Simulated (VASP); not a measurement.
All values below come from LDA (Ceperley-Alder, Perdew-Zunger), VASP's LDA PAW potentials (set 64) (plane waves; VASP).

VASP input:

POSCAR:
```
HfO2
1
    0.0000000000     2.4725520000     2.4725520000
    2.4725520000     0.0000000000     2.4725520000
    2.4725520000     2.4725520000     0.0000000000
Hf O
1 2
Direct
  0.0000000000   0.0000000000   0.0000000000
  0.7500000000   0.7500000000   0.7500000000
  0.2500000000   0.2500000000   0.2500000000
```

### INCAR
```
# general
SYSTEM =HfO2
PREC   =Accurate
ENCUT  =400   # plane-wave cut-off (eV)
LREAL  =.FALSE.
LASPH  =.TRUE.   # aspherical one-centre terms

# electronic loop
EDIFF  =1E-6   # SCF stop (eV)
NELM   =100   # most electronic steps
ALGO   =Normal   # blocked Davidson
LMAXMIX=6

# smearing
ISMEAR =0   # Gaussian
SIGMA  =0.01

# ions
ISIF   =2   # forces and stress, cell fixed

# output
LWAVE  =.FALSE.
LCHARG =.FALSE.
```

File KPOINTS:
```
kpoints
0
Gamma
 12 12 12
0 0 0
```

POTCAR, in this order: Hf_pv O (LDA.64 set). Program: vasp_std.

The run wrote:

OSZICAR:
```
       N       E                     dE             d eps       ncg     rms          rms(c)
DAV:   1     0.769207103982E+02    0.76921E+02   -0.11337E+04  2176   0.119E+03
DAV:   2    -0.359892937966E+02   -0.11291E+03   -0.11009E+03  2797   0.288E+02
DAV:   3    -0.385589307348E+02   -0.25696E+01   -0.25684E+01  2769   0.439E+01
DAV:   4    -0.385708675316E+02   -0.11937E-01   -0.11936E-01  2783   0.323E+00
DAV:   5    -0.385709656993E+02   -0.98168E-04   -0.98166E-04  2713   0.258E-01    0.586E+01
DAV:   6    -0.332911970666E+02    0.52798E+01   -0.26992E+01  2405   0.376E+01    0.495E+01
DAV:   7    -0.331483609544E+02    0.14284E+00   -0.69191E-01  2650   0.786E+00    0.304E+01
DAV:   8    -0.330997170253E+02    0.48644E-01   -0.13513E-01  2790   0.381E+00    0.482E+00
DAV:   9    -0.330931958176E+02    0.65212E-02   -0.23779E-02  2671   0.138E+00    0.172E+00
DAV:  10    -0.330928690694E+02    0.32675E-03   -0.26569E-03  2811   0.410E-01    0.163E-01
DAV:  11    -0.330928571508E+02    0.11919E-04   -0.17422E-04  2489   0.111E-01    0.104E-01
DAV:  12    -0.330928565205E+02    0.63033E-06   -0.56166E-06  2839   0.210E-02
   1 F= -.33092857E+02 E0= -.33092857E+02  d E =-.291364E-82
```

OUTCAR:
```
------------------------ aborting loop because EDIFF is reached ----------------------------------------
  FORCE on cell =-STRESS in cart. coord.  units (eV):
  Direction    XX          YY          ZZ          XY          YZ          ZX
  --------------------------------------------------------------------------------------
  Total        0.0611318      0.0611318      0.0611318      0.0000000     -0.0000000      0.0000000
  in kB        3.2397495      3.2397495      3.2397495      0.0000000     -0.0000000      0.0000000
  external PRESSURE =       3.2397495 kB  Pullay stress =       0.0000000 kB
  volume of cell :       30.23
      direct lattice vectors                 reciprocal lattice vectors
     0.000000000  2.472552000  2.472552000    -0.202220216  0.202220216  0.202220216
     2.472552000  0.000000000  2.472552000     0.202220216 -0.202220216  0.202220216
     2.472552000  2.472552000  0.000000000     0.202220216  0.202220216 -0.202220216
 POSITION                                       TOTAL-FORCE (eV/Angst)
 -----------------------------------------------------------------------------------
      0.00000      0.00000      0.00000        -0.000000     -0.000000     -0.000000
      3.70883      3.70883      3.70883        -0.000000     -0.000000     -0.000000
      1.23628      1.23628      1.23628         0.000000      0.000000      0.000000
 -----------------------------------------------------------------------------------
    total drift:                               -0.000000      0.000000      0.000000
  FREE ENERGIE OF THE ION-ELECTRON SYSTEM (eV)
  ---------------------------------------------------
  free  energy   TOTEN  =       -33.0928565205 eV

  energy  without entropy=      -33.0928565205  energy(sigma->0) =      -33.09285652
```
(Selected blocks of OUTCAR.)

At this cut-off the stress carries a Pulay error, which pulls relaxed volumes low.

The structure is cubic fluorite HfO2, a high-temperature phase (the monoclinic one is stable at room temperature). It comes from a computed database's entry with the cell scaled, and was not relaxed at this level, so the stress belongs to this chosen volume. The forces vanish by symmetry, which doesn't show that the phase is stable. The run is one of a series of settings (GGA removed, POTCAR Hf_pv O (LDA.64 set) against the base run), some of them coarse on purpose.
